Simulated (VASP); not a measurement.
A convergence study with VASP on Ni$_{3}$Al (L1_2): a few settings are varied, all else stays as given below, so the limit is that of these other settings.

```
AlNi3
1.0
    3.57000     0.00000     0.00000
    0.00000     3.57000     0.00000
    0.00000     0.00000     3.57000
Al Ni
1 3
Direct
  0.00000   0.00000   0.00000
  0.00000   0.50000   0.50000
  0.50000   0.00000   0.50000
  0.50000   0.50000   0.00000
```
Starting moments (μB, in the order of the record's atoms Al Ni Ni Ni): 0.0 0.5 0.5 0.5.

Level of theory: PBE GGA, VASP's PBE PAW potentials (set 64) (plane waves; VASP 6.6.1). The last row used: 550 eV cut-off, 16×16×16 Γ-centred mesh, second-order Methfessel-Paxton smearing of 0.40 eV, potentials Al Ni. E is the energy extrapolated to zero smearing, and the moment is that of the whole cell.

| setting | E (eV/atom) | pressure (GPa) | moment (μB) | irreducible k-points |
|---|---|---|---|---|
| ISMEAR = -1, SIGMA = 0.01, 5×5×5 mesh | -5.4714 | -0.75 | 0.416 | 10 |
| ISMEAR = -1, SIGMA = 0.1, 5×5×5 mesh | -5.4715 | (withheld) | 0.000 | 10 |
| ISMEAR = 0, SIGMA = 0.01, 5×5×5 mesh | -5.4715 | -0.78 | 0.424 | 10 |
| ISMEAR = 0, SIGMA = 0.1, 5×5×5 mesh | -5.4728 | -0.63 | 0.601 | 10 |
| ISMEAR = 0, SIGMA = 0.4, 5×5×5 mesh | -5.4736 | -0.17 | 0.000 | 10 |
| ISMEAR = 1, SIGMA = 0.4, 5×5×5 mesh | -5.4712 | -0.87 | 0.253 | 10 |
| ISMEAR = 2, SIGMA = 0.1, 5×5×5 mesh | -5.4731 | -0.70 | 0.676 | 10 |
| ISMEAR = 2, SIGMA = 0.4, 5×5×5 mesh | -5.4724 | -0.66 | 0.613 | 10 |
| ISMEAR = -1, SIGMA = 0.1, 10×10×10 mesh | -5.4719 | -0.42 | 0.256 | 56 |
| ISMEAR = -1, SIGMA = 0.4, 10×10×10 mesh | -5.4855 | 3.19 | 0.000 | 56 |
| ISMEAR = 0, SIGMA = 0.05, 10×10×10 mesh | -5.4739 | -0.49 | 0.729 | 56 |
| ISMEAR = 0, SIGMA = 0.4, 10×10×10 mesh | -5.4756 | -0.15 | 0.000 | 56 |
| ISMEAR = 1, SIGMA = 0.05, 10×10×10 mesh | -5.4738 | -0.50 | 0.726 | 56 |
| ISMEAR = 2, SIGMA = 0.01, 10×10×10 mesh | -5.4738 | -0.50 | 0.726 | 56 |
| ISMEAR = 2, SIGMA = 0.1, 10×10×10 mesh | -5.4739 | -0.50 | 0.730 | 56 |
| ISMEAR = 2, SIGMA = 0.4, 10×10×10 mesh | -5.4736 | -0.55 | 0.687 | 56 |
| ISMEAR = -1, SIGMA = 0.1, 16×16×16 mesh | (withheld) | -0.42 | (withheld) | 165 |
| ISMEAR = -1, SIGMA = 0.4, 16×16×16 mesh | -5.4855 | 3.19 | 0.000 | 165 |
| ISMEAR = 0, SIGMA = 0.05, 16×16×16 mesh | -5.4741 | -0.50 | 0.735 | 165 |
| ISMEAR = 0, SIGMA = 0.4, 16×16×16 mesh | -5.4757 | -0.15 | 0.000 | 165 |
| ISMEAR = 1, SIGMA = 0.05, 16×16×16 mesh | -5.4741 | -0.48 | 0.738 | 165 |
| ISMEAR = 1, SIGMA = 0.4, 16×16×16 mesh | -5.4730 | -0.80 | 0.346 | 165 |
| ISMEAR = 2, SIGMA = 0.1, 16×16×16 mesh | -5.4741 | -0.47 | 0.741 | 165 |
| ISMEAR = 2, SIGMA = 0.4, 16×16×16 mesh | -5.4738 | -0.56 | 0.685 | 165 |

Question: Fill in the missing entries.

Answer: 
- ISMEAR = -1, SIGMA = 0.1, 16×16×16 mesh, E (eV/atom): -5.4721
- ISMEAR = -1, SIGMA = 0.1, 16×16×16 mesh, moment (μB): 0.260
- ISMEAR = -1, SIGMA = 0.1, 5×5×5 mesh, pressure (GPa): -0.52

Left out are rungs that failed or repeat a setting and relaxations that didn't move; long series are thinned to 24 rows.

The compound is Ni3Al in the L1_2 structure. The cell was not relaxed at this level. All rows started ferromagnetic; those with a moment of 0.000 ended non-magnetic, as broad Fermi-Dirac or Gaussian smearing quenches this weak magnet. Other spin orders were not tried.
